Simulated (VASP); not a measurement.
# Settings for ZnH₂: molecular dynamics at constant energy

ZnH₂, molecule in box, 3 atoms in the cell. PBE, molecular dynamics; PAW potentials Zn, H (PBE set). VASP 6.6.1.

Wanted: spread of the conserved energy within 1 meV/atom.

Ensemble: NVE; Temperature set (K): 600; Hydrogen mass (amu): natural.

POSCAR:
```
ZnH2
1.0
   11.0000000000      0.0000000000      0.0000000000
    0.0000000000     12.0000000000      0.0000000000
    0.0000000000      0.0000000000     10.0000000000
Zn H
1 2
Direct
    0.5011772700      0.5017500000      0.5034050000
    0.5552045500      0.6139000000      0.5503950000
    0.4471590900      0.3896000000      0.4564050000
```

## Time step (fs)

| Time step (fs) | Spread of the conserved energy (meV/atom) | Time (s) |
|---|---|---|
| 3 | 4.1 | 31 |
| 2 | 1.7 | 38 |
| 1.5 | 0.9 | 53 |
| 1 | 0.4 | 63 |
| 0.75 | 0.2 | 67 |
| 0.5 | 0.1 | 85 |
| 0.25 (reference) | 0.0 | 146 |

Chosen: 1.5, the loosest value from which every tighter one stays within the tolerance.

## All choices together

| Input | Spread of the conserved energy (meV/atom) | Time (s) |
|---|---|---|
| chosen settings | 0.9 | 53 |
| reference settings throughout | 0.0 | 146 |

The tolerance is met.

## The input

INCAR:
```
SYSTEM = ZnH2
GGA = PE ; PREC = Normal
ENCUT = 280 ; EDIFF = 1E-6
NELMIN = 4 ; NELM = 60
ALGO = Normal ; LREAL = Auto
LASPH = .TRUE. ; ISMEAR = 0
SIGMA = 0.05 ; ISYM = 0
LWAVE = .FALSE. ; LCHARG = .FALSE.
IBRION = 0 ; NSW = 27
POTIM = 1.5 ; TEBEG = 600
MDALGO = 1 ; ANDERSEN_PROB = 0.0
ISIF = 0 ; RANDOM_SEED = 332566 0 0
NCORE = 4
```

KPOINTS:
```
k-points
0
Gamma
  1 1 1
```

Commands:
```
cat potpaw_PBE.64/Zn/POTCAR potpaw_PBE.64/H/POTCAR > POTCAR
mpirun -np 4 vasp_gam > vasp.out
```

Limits: 40 fs of 3 atoms are too short for converged averages.

The chosen input took VASP 6.6.1 53 s on 4 cores (Intel Xeon Platinum 8488C (Sapphire Rapids)), a shared host.

## An input that fails: time step far too long

It runs to its end, but gives no usable result.

Changed tags against the starting input:
```
- NSW = 80
- POTIM = 0.5
+ NSW = 20
+ POTIM = 5
```
